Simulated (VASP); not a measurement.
Calculation: LDA (Ceperley-Alder, Perdew-Zunger), VASP's LDA PAW potentials (set 64) (plane waves; VASP 6.6.1).

The input files of a VASP run:

### POSCAR
```
NbC
1
    0.0000000000     2.2350000000     2.2350000000
    2.2350000000     0.0000000000     2.2350000000
    2.2350000000     2.2350000000     0.0000000000
Nb C
1 1
Direct
  0.0000000000   0.0000000000   0.0000000000
  0.5000000000   0.5000000000   0.5000000000
```

### KPOINTS
```
Automatic mesh
0
Gamma
13 13 13
0 0 0
```

INCAR:
```
SYSTEM = NbC
PREC = Accurate
ENCUT = 400
EDIFF = 1E-6
NELM = 100
ALGO = Normal
LREAL = .FALSE.
LASPH = .TRUE.
ISMEAR = -1
SIGMA = 0.1
LMAXMIX = 4
LWAVE = .FALSE.
LCHARG = .FALSE.
ISIF = 2
```

POTCAR, in this order: Nb_sv C (LDA.64 set). Program: vasp_std.

At this cut-off the stress carries a Pulay error, which pulls relaxed volumes low.

### Question
What does the run give for the energy per atom (σ→0), pressure, band gap (on the k-mesh)?

### Answer

- energy per atom (σ→0): -11.317 eV/atom
- band gap (on the k-mesh): none (metal, semimetal or under 0.01 eV)
- pressure: -10.22 GPa

File OSZICAR:
```
...
DAV:   7    -0.226636168812E+02    0.16236E+00   -0.82650E-01  3020   0.931E+00    0.247E+00
DAV:   8    -0.226481414677E+02    0.15475E-01   -0.11970E-01  2604   0.338E+00    0.703E-01
DAV:   9    -0.226456523535E+02    0.24891E-02   -0.19199E-02  2852   0.119E+00    0.310E-01
DAV:  10    -0.226457353546E+02   -0.83001E-04   -0.10095E-03  3256   0.365E-01    0.123E-01
DAV:  11    -0.226456578173E+02    0.77537E-04   -0.38899E-04  2420   0.144E-01    0.275E-02
DAV:  12    -0.226456573583E+02    0.45896E-06   -0.28900E-05  3356   0.672E-02    0.579E-03
DAV:  13    -0.226456572610E+02    0.97298E-07   -0.66854E-07  1748   0.101E-02
   1 F= -.22645657E+02 E0= -.22634159E+02  d E =-.229972E-01
```

The structure is a typed NbC crystal. The cell was not relaxed at this level. The electron count is odd and the run is not spin-polarised, which forces a metal. VASP warned that the highest band is occupied, so more bands are needed.
